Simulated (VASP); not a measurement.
# SO₂F₂: screened Coulomb integrals of an active space by constrained RPA

SO₂F₂, molecule in box, 5 atoms in the cell.

| Functional | Screened Coulomb integral, mean over all pairs of target states (eV) | Bare Coulomb integral, mean over all pairs (eV) | Screened exchange between different states, mean (eV) | Bare exchange between different states, mean (eV) | Time (s) |
|---|---|---|---|---|---|
| LDA | 7.29 | 9.15 | 0.16 | 0.18 | 444 |
| PBE | 7.01 | 8.74 | 0.13 | 0.16 | 425 |
| r2SCAN | 7.26 | 8.93 | 0.14 | 0.17 | 433 |
| PBE0 | 6.76 | 8.06 | 0.09 | 0.10 | 626 |
| HSE06 | 6.76 | 8.16 | 0.10 | 0.11 | 543 |

Limits: the cutoff lies under the usual one of these potentials, so the numbers hold a basis-set error; state 2 reaches far out, so the box's size bears on the integrals with it; the molecule sits in a small periodic box, and no larger one was tried.

## Input of the first row

INCAR.step1:
```
ENCUT = 420
PREC = Accurate
ISMEAR = -1
SIGMA = 0.02
LASPH = T
EDIFF = 1E-7
GGA = CA
ALGO = Normal
NELM = 150
LWAVE = T
LCHARG = F
```

INCAR.step2, as INCAR.step1 but for:
```
- ALGO = Normal
- NELM = 150
+ ALGO = Exact
+ NELM = 1
+ NBANDS = 136
+ LOPTICS = T
```

INCAR.step3:
```
ENCUT = 420
PREC = Accurate
ISMEAR = -1
SIGMA = 0.02
LASPH = T
GGA = CA
ALGO = CRPA
NBANDS = 136
ENCUTGW = 90
PRECFOCK = Fast
LOCALIZED_BASIS = BLOCH
LWAVE = F
LCHARG = F
NCRPA_BANDS = 16 17
NTARGET_STATES = 16 17
```

KPOINTS:
```
k-points
0
Gamma
  1 1 1
```

POSCAR:
```
SO2F2
1.0
    7.2700000000      0.0000000000      0.0000000000
    0.0000000000      7.2400000000      0.0000000000
    0.0000000000      0.0000000000      7.2600000000
O S F
2 1 2
Direct
    0.4473796500      0.4435221000      0.6555854000
    0.6561554300      0.3453038700      0.4020867700
    0.5105295700      0.4510082900      0.4729683200
    0.3438445700      0.4274309400      0.3444146000
    0.5459766100      0.6546961300      0.4237534500
```

Commands (each step's output is kept before the next begins):
```
cat potpaw_LDA.64/O_GW/POTCAR potpaw_LDA.64/S_GW/POTCAR potpaw_LDA.64/F_GW/POTCAR > POTCAR
cp INCAR.step1 INCAR
mpirun -np 4 vasp_std > vasp.out
cp INCAR.step2 INCAR
mpirun -np 4 vasp_std > vasp.out
cp INCAR.step3 INCAR
mpirun -np 4 vasp_std > vasp.out
```

Changes of the last row against the first:
```
(all steps)
- GGA = CA
+ GGA = PE
+ LHFCALC = True
+ HFSCREEN = 0.2
- cat potpaw_LDA.64/O_GW/POTCAR potpaw_LDA.64/S_GW/POTCAR potpaw_LDA.64/F_GW/POTCAR > POTCAR
+ cat potpaw_PBE.64/O_GW/POTCAR potpaw_PBE.64/S_GW/POTCAR potpaw_PBE.64/F_GW/POTCAR > POTCAR
```

VASP 6.6.1 took 444 s on 4 cores (Intel Xeon Platinum 8488C (Sapphire Rapids)), a shared host.
